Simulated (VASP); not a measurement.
Here is the system:

```
CELL_PARAMETERS angstrom
     -0.00484     1.93611     1.93611
      1.93611    -0.00484     1.93611
      1.93127     1.93127     0.00000
ATOMIC_POSITIONS crystal
  Ir 0.00000 0.00000 0.00000
```

All values below come from PBE GGA, VASP's PBE PAW potentials (set 64) (plane waves; VASP). Numerical set-up: 480 eV cut-off, 16×16×16 Γ-centred mesh, first-order Methfessel-Paxton smearing of 0.10 eV, potentials Ir.

Unless said otherwise, spin-orbit coupling is left out, though it shifts the bands of the heavy elements here.

Task: Estimate the energy per atom (σ→0), band gap (on the k-mesh) with the smallest direct gap where there is one.

Result: 
The band gap (on the k-mesh) is none (metal, semimetal or under 0.01 eV) and the energy per atom (σ→0) is -8.840 eV/atom.

Total energies compare only between runs with the same potentials, cut-off and functional.

The compound is Ir in the fcc structure. This cell was strained or had an atom moved on purpose.
